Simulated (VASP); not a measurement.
Here is the system:

```
MnO2
1.0
    4.31637     0.00000     0.00000
    0.00000     4.31637     0.00000
    0.00000     0.00000     2.81232
Mn O
2 4
Cartesian
  0.00000   0.00000   0.00000
  2.15819   2.15819   1.40616
  1.31615   1.31615   0.00000
  3.00022   3.00022   0.00000
  0.84204   3.47433   1.40616
  3.47433   0.84204   1.40616
```

These are PBE GGA, VASP's PBE PAW potentials (set 64) (plane waves; VASP) values and carry that method's errors. Settings: 400 eV cut-off, 5×5×8 Γ-centred mesh, Fermi-Dirac smearing of 0.10 eV, potentials Mn_pv O.

At this cut-off the stress carries a Pulay error, which pulls relaxed volumes low. The run has a spin-polarised start. It ended ferromagnetic. Other spin orders were not tried in this run.

Q: Which forces act on the atoms, in eV/Å?

A: 
| atom | Fx | Fy | Fz |
|---|---|---|---|
| Mn1 | 0.000 | 0.000 | 0.000 |
| Mn2 | 0.000 | 0.000 | 0.000 |
| O3 | -0.223 | -0.223 | 0.000 |
| O4 | 0.223 | 0.223 | 0.000 |
| O5 | 0.223 | -0.223 | 0.000 |
| O6 | -0.223 | 0.223 | 0.000 |

Q: Give the stress tensor in GPa (positive for a compressed cell).

A: 
```
14.94   0.00   0.00
 0.00  14.94   0.00
 0.00   0.00  17.57
```
The pressure is its mean diagonal, 15.82 GPa.

The structure is a computed database's rutile-type MnO2 entry with its cell rescaled, and it is under compression, as the positive pressure shows; how this phase stands against others isn't given here. The cell was not relaxed at this level.
